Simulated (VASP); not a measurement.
Computed with PBE GGA, VASP's PBE PAW potentials (set 64) (plane waves; VASP).

VASP input:

POSCAR:
```
Cd
1
    1.4965650878    -2.6439696105     0.0000000000
    1.4965650878     2.6439696105     0.0000000000
    0.0000000000     0.0000000000     5.9680264906
Cd
2
Direct
  0.3333330000   0.6666670000   0.2500000000
  0.6666670000   0.3333330000   0.7500000000
```

**INCAR**
```
# general
SYSTEM =Cd
PREC   =Accurate
ENCUT  =480
LREAL  =F
LASPH  =T

# electronic loop
EDIFF  =1E-7
NELM   =100   # most electronic steps
ALGO   =Normal
LMAXMIX=4

# smearing
ISMEAR =1   # Methfessel-Paxton
SIGMA  =0.1   # width (eV)

# functional
GGA    =PE   # PBE

# ions
ISIF   =2   # forces and stress, cell fixed

# output
LWAVE  =F
LCHARG =F
```

File KPOINTS:
```
kpoints
0
gamma
 14 14 6
```

POTCAR, in this order: Cd (PBE.64 set). Program: vasp_std.

### Question
Estimate the energy per atom (σ→0), band gap (on the k-mesh).

### Answer

| Quantity | Result |
|---|---|
| energy per atom (σ→0) | -0.741 eV/atom |
| band gap (on the k-mesh) | none (metal, semimetal or under 0.01 eV) |

OSZICAR:
```
...
DAV:   5    -0.156431139906E+01   -0.12094E-04   -0.12094E-04  9184   0.966E-02    0.371E+00
DAV:   6    -0.148302433181E+01    0.81287E-01   -0.25615E-01  7624   0.631E+00    0.305E+00
DAV:   7    -0.148052295444E+01    0.25014E-02   -0.25001E-02  8056   0.158E+00    0.155E+00
DAV:   8    -0.148131411090E+01   -0.79116E-03   -0.33427E-03  7848   0.788E-01    0.861E-02
DAV:   9    -0.148137442632E+01   -0.60315E-04   -0.43607E-05  9376   0.746E-02    0.324E-02
DAV:  10    -0.148141136125E+01   -0.36935E-04   -0.36035E-05  7936   0.689E-02    0.313E-03
DAV:  11    -0.148141129616E+01    0.65088E-07   -0.28538E-08  7304   0.173E-03
   1 F= -.14814113E+01 E0= -.14813386E+01  d E =-.218089E-03
```

The compound is Cd in the hcp structure. This cell was strained or had an atom moved on purpose.
